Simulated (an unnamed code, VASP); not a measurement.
# Cross-check of Os2Au (Os-Au-Os stack, (100) layers) between VASP and the unnamed code, part 2 of 2

Wanted: the spread between two codes on one cell, functional and k mesh. The structure shown is the end of the unnamed-code relaxation below.

VASP 6.6.1 and the unnamed code.

So far: The structure; the unnamed code: relaxation, PBE; VASP: single point, PBE.

### Step 3. VASP: single point, PBE (continued)

Level of this step: VASP Kohn-Sham DFT of a periodic cell, PBE, VASP PAW PBE potentials, recommended; plane waves and PAW (Os, Au) (VASP).

Numbers of over 12 decimals in the logs are rounded to 6 here.

Parts of OUTCAR (step 3):

```text
 ion  position               nearest neighbor table
   1  0.000  0.000  0.158-   3 2.95   3 2.95   3 2.95   3 2.95
   2  0.000  0.000  0.298-   3 2.95   3 2.95   3 2.95   3 2.95
   3  0.500  0.500  0.228-   1 2.95   1 2.95   1 2.95   1 2.95   2 2.95   2 2.95   2 2.95   2 2.95

----------------------------------------------------------------------------------------

  volume of cell :     219.0982

  direct lattice vectors                    reciprocal lattice vectors
     2.574985396  0.000000000  0.000000000     0.388351717  0.000000000  0.000000000
     0.000000000  2.574985396  0.000000000     0.000000000  0.388351717  0.000000000
     0.000000000  0.000000000 33.043741987     0.000000000  0.000000000  0.030262916

 Following reciprocal coordinates:
            Coordinates               Weight
  0.000000  0.000000  0.000000      1.000000
  0.083333  0.000000  0.000000      4.000000
  0.166667  0.000000  0.000000      4.000000
  0.250000  0.000000  0.000000      4.000000
  0.333333  0.000000  0.000000      4.000000
  0.416667  0.000000  0.000000      4.000000
  0.500000  0.000000  0.000000      2.000000
  0.083333  0.083333  0.000000      4.000000
  0.166667  0.083333  0.000000      8.000000
  0.250000  0.083333  0.000000      8.000000
  0.333333  0.083333  0.000000      8.000000
  0.416667  0.083333  0.000000      8.000000
  0.500000  0.083333  0.000000      4.000000
  0.166667  0.166667  0.000000      4.000000
  0.250000  0.166667  0.000000      8.000000
  0.333333  0.166667  0.000000      8.000000
  0.416667  0.166667  0.000000      8.000000
  0.500000  0.166667  0.000000      4.000000
  0.250000  0.250000  0.000000      4.000000
  0.333333  0.250000  0.000000      8.000000
  0.416667  0.250000  0.000000      8.000000
  0.500000  0.250000  0.000000      4.000000
[...]
1     -10.2772      2.00000
      2      -8.9167      2.00000
      3      -8.9098      2.00000
      4      -8.3653      2.00000
      5      -7.3426      2.00000
      6      -6.8144      2.00000
      7      -6.4892      2.00000
      8      -6.2208      2.00000
      9      -5.4064      2.00000
     10      -5.2186      2.00000
     11      -4.7808      2.00000
     12      -4.0385      2.00000
     13      -3.5589      2.00000
     14      -3.0848      2.00000
     15      -2.8152      1.99956
     16      -2.5377      0.68339
     17      -2.4091      0.02594
     18      -0.2899      0.00000
     19       2.7596      0.00000
     20       4.3156      0.00000

 k-point    16 :       0.3333    0.1667    0.0000
  band No.  band energies     occupation
      1      -9.7060      2.00000
      2      -9.2466      2.00000
      3      -8.5844      2.00000
      4      -7.9801      2.00000
      5      -7.3895      2.00000
      6      -6.4799      2.00000
      7      -6.4388      2.00000
      8      -5.8951      2.00000
      9      -5.2291      2.00000
     10      -4.8985      2.00000
     11      -4.8804      2.00000
     12      -3.9061      2.00000
     13      -3.0794      2.00000
     14      -2.9117      2.00000
     15      -2.4363      0.06543
     16      -2.3407      0.00140
     17      -2.0022      0.00000
     18       0.2796      0.00000
     19       3.9225      0.00000
     20       4.5442      0.00000

 k-point    17 :       0.4167    0.1667    0.0000
  band No.  band energies     occupation
      1      -9.5417      2.00000
      2      -9.3264      2.00000
      3      -8.3620      2.00000
      4      -8.2284      2.00000
      5      -7.5040      2.00000
      6      -6.2725      2.00000
      7      -6.1392      2.00000
      8      -5.4944      2.00000
      9      -5.4264      2.00000
     10      -5.0387      2.00000
     11      -4.7502      2.00000
     12      -3.9029      2.00000
     13      -2.9076      2.00000
     14      -2.7153      1.96462
     15      -2.0221      0.00000
     16      -1.1371      0.00000
     17      -0.4089      0.00000
     18       1.3496      0.00000
     19       3.3289      0.00000
     20       5.0364      0.00000

 k-point    18 :       0.5000    0.1667    0.0000
  band No.  band energies     occupation
      1      -9.6512      2.00000
      2      -9.1613      2.00000
      3      -8.4084      2.00000
      4      -8.2844      2.00000
      5      -7.5652      2.00000
      6      -6.1510      2.00000
      7      -5.8619      2.00000
      8      -5.7507      2.00000
      9      -5.5994      2.00000
     10      -5.1089      2.00000
     11      -4.3646      2.00000
     12      -3.8591      2.00000
     13      -2.8795      1.99999
     14      -2.6364      1.67688
     15      -1.8922      0.00000
     16      -0.0696      0.00000
     17       0.6161      0.00000
     18       1.0050      0.00000
     19       4.0629      0.00000
     20       4.8452      0.00000

 [... further k-points ...]

------------------------ aborting loop because EDIFF is reached ----------------------------------------

 vacuum level on the upper side and lower side of the slab       (xc-potential included)        -0.124        -0.123

  FORCE on cell =-STRESS in cart. coord.  units (eV):
  Direction    XX          YY          ZZ          XY          YZ          ZX
  --------------------------------------------------------------------------------------
  augment    99.30269    99.30269   102.87776    -0.00000    -0.00000     0.00000
  -------------------------------------------------------------------------------------
  Total       -0.1219527     -0.1219527     -0.0497373      0.0000000     -0.0000000     -0.0000000
  in kB       -0.8917912     -0.8917912     -0.3637087      0.0000000     -0.0000000     -0.0000000
  external PRESSURE =      -0.7157637 kB  Pullay stress =       0.0000000 kB

 VOLUME and BASIS-vectors are now :
 -----------------------------------------------------------------------------
  energy-cutoff  :      520.00
  volume of cell :      219.10
      direct lattice vectors                 reciprocal lattice vectors
     2.574985396  0.000000000  0.000000000     0.388351717  0.000000000  0.000000000
     0.000000000  2.574985396  0.000000000     0.000000000  0.388351717  0.000000000
     0.000000000  0.000000000 33.043741987     0.000000000  0.000000000  0.030262916

 POSITION                                       TOTAL-FORCE (eV/Angst)
 -----------------------------------------------------------------------------------
      0.00000      0.00000      5.22228        -0.000000      0.000000      0.001784
      0.00000      0.00000      9.85772        -0.000000      0.000000     -0.001784
      1.28749      1.28749      7.54000         0.000000     -0.000000     -0.000000
 -----------------------------------------------------------------------------------
    total drift:                               -0.000000     -0.000000      0.000011

  FREE ENERGIE OF THE ION-ELECTRON SYSTEM (eV)
  ---------------------------------------------------
  free  energy   TOTEN  =       -20.7769224833 eV

  energy  without entropy=      -20.7571437409  energy(sigma->0) =      -20.76703311

 vacuum level on the upper side and lower side of the slab         3.187         3.187

[... 6 further parts left out ...]
```

The run ends at a pressure of -0.07 GPa, with forces up to 0.0018 eV/Å.

### Step 4. Side by side

Known differences besides the potentials themselves: the unnamed code cuts the interaction across the vacuum, VASP repeats the sheet with a dipole correction (LDIPOL); the data sets hold 51 valence electrons in the unnamed code (on its PAW soft_1 files) and 27 in VASP; the cutoff is 420 eV in the unnamed code and 520 eV in VASP. Total energies have different zeros and are not compared.

Where the cell holds vacuum, a pressure given here is an average over it and none of the material.

### Step 5. Outcome

| Item | Value |
| --- | --- |
| r.m.s. force difference (single point, PBE) | 0.86 meV/Å |

**Reading.** The r.m.s. force difference is 0.86 meV/Å (single point, PBE), within the 12 meV/Å picked in this series as the mark of a large difference. The data sets hold unlike numbers of valence electrons (51 in the unnamed code and 27 in VASP), so part of the differences may come from the potentials. Such differences can come from data sets, numerical settings and the points named under the comparisons, not from the functional's error against experiment.

Wall times of the underlying runs (PBE, Os2Au, 3 atoms, k-mesh 12×12×1), on shared hosts:

| program | run | cutoff | hardware | wall time |
| --- | --- | --- | --- | --- |
| VASP | SCF | 520 eV | 1 MPI rank of an x86-64 processor (model not recorded) | not given |
| unnamed code | cell relaxation | 420 eV | 4 threads of Arm Neoverse V2 | 20 s |

[Lines on the potential files, build, host, timing and source positions are cut from VASP's logs without a mark.]

[Logs are printed without paths, hosts, clocks, repeated set-up lines and the standing remarks that a program may print on its own settings, such as how far it seeks lower states.]

[Hosts, paths, dates, database ids (printed as entryN), source tags and the programs' standing remarks are cut or masked in the printed files.]

[VASP runs that did not converge can be left out without a line of their own.]
